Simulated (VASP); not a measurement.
A 71-atom supercell of GaN (wurtzite) holds N vacancy in charge state -1. It is relaxed twice with PBE, with the total moment held at 0 (without spin polarisation) and at 2 μB. The energies compared are single HSE06 calculations at these two fixed geometries. Calculation: HSE06 screened hybrid, VASP's PBE PAW potentials (set 64) (plane waves; VASP). Settings: PREC = Normal, LREAL = Auto, ISYM = 0, NELECT = 284.0, EDIFF = 1E-5, 400 eV cut-off, 1×1×1 Γ-centred mesh, Gaussian smearing of 0.050 eV, potentials Ga N.

The cell is charged, with a uniform compensating background. The supercell is sampled at Γ alone, which is coarse: total energies, pressure and levels can be off, energies of defects by several tenths of an eV.

**Question.** Which spin state lies lower, and by how much?

**Answer.** The state with 0 μB lies lower, by 0.35 eV. In the state with 2 μB, part of the moment is spread thinly over all atoms of the cell, as for an electron in the conduction band, so the difference can depend on the cell's size.

The cell is a supercell with a defect, built from GaN (wurtzite). The cell's shape and the atoms' positions come from PBE.
